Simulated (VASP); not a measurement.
```
CELL_PARAMETERS angstrom
      3.02598     0.00000     0.00000
      0.00000     3.06858     0.00000
      0.00000     0.00000     3.07455
ATOMIC_POSITIONS crystal
  Ti 0.00000 0.00000 0.00000
  Co 0.52402 0.50000 0.50000
```

The base run (VASP): PBE GGA, plane waves, VASP's PBE PAW potentials (set 64). Settings: 400 eV cut-off, 11×11×11 Γ-centred mesh, first-order Methfessel-Paxton smearing of 0.10 eV, potentials Ti_sv Co, LMAXMIX = 4, no spin polarisation (magnetic states weren't tried, with or without U).

The base run took about 30 core-seconds. The timings are rough (shared machines, no repeats); factors under 2 mean little.

Pressures at a finite cut-off, here 400 eV, hold a Pulay part, which wasn't tested here.

LMAXMIX sets which parts of the PAW density matrices the mixer handles, not the functional. Two runs at the same U should thus give the same pressure. At U = 5 eV they don't, so at least one of them missed the lowest self-consistent solution, and the gap between them is a numerical artefact. The U values are a scan, not a recommendation for this metal.

```tsv
setting	cost over the base run	electronic steps	pressure (GPa)
LDAU = .TRUE., LDAUJ = 0 0, LDAUL = 2 2, LDAUTYPE = 2, LDAUU = 1.0 1.0	within a factor of 2	15	-12.62
base run	reference	15	-13.20
LDAU = .TRUE., LDAUJ = 0 0, LDAUL = 2 2, LDAUTYPE = 2, LDAUU = 2.0 2.0	within a factor of 2	15	-11.96
LDAU = .TRUE., LDAUJ = 0 0, LDAUL = 2 2, LDAUTYPE = 2, LDAUU = 3.0 3.0	within a factor of 2	16	-11.42
LDAU = .TRUE., LDAUJ = 0 0, LDAUL = 2 2, LDAUTYPE = 2, LDAUU = 4.0 4.0	within a factor of 2	18	-10.90
LDAU = .TRUE., LDAUJ = 0 0, LDAUL = 2 2, LDAUTYPE = 2, LDAUU = 5.0 5.0	within a factor of 2	24	-9.75
LDAU = .TRUE., LDAUJ = 0 0, LDAUL = 2 2, LDAUTYPE = 2, LDAUU = 6.0 6.0	within a factor of 2	28	-9.58
LDAU = .TRUE., LDAUJ = 0 0, LDAUL = 2 2, LDAUTYPE = 2, LDAUU = 8.0 8.0	within a factor of 2	29	-7.86
LDAU = .TRUE., LDAUJ = 0 0, LDAUL = 2 2, LDAUTYPE = 2, LDAUU = 5.0 5.0, LMAXMIX = 2	(withheld)	(withheld)	-14.36
```

Fill in the missing entries.

- LDAU = .TRUE., LDAUJ = 0 0, LDAUL = 2 2, LDAUTYPE = 2, LDAUU = 5.0 5.0, LMAXMIX = 2, cost over the base run: about 3 times
- LDAU = .TRUE., LDAUJ = 0 0, LDAUL = 2 2, LDAUTYPE = 2, LDAUU = 5.0 5.0, LMAXMIX = 2, electronic steps: 42

Left out are runs that failed, have no time on record or changed the cell.

The compound is TiCo in the CsCl type structure. The cell was not relaxed at this level, it is distorted from the ideal structure.
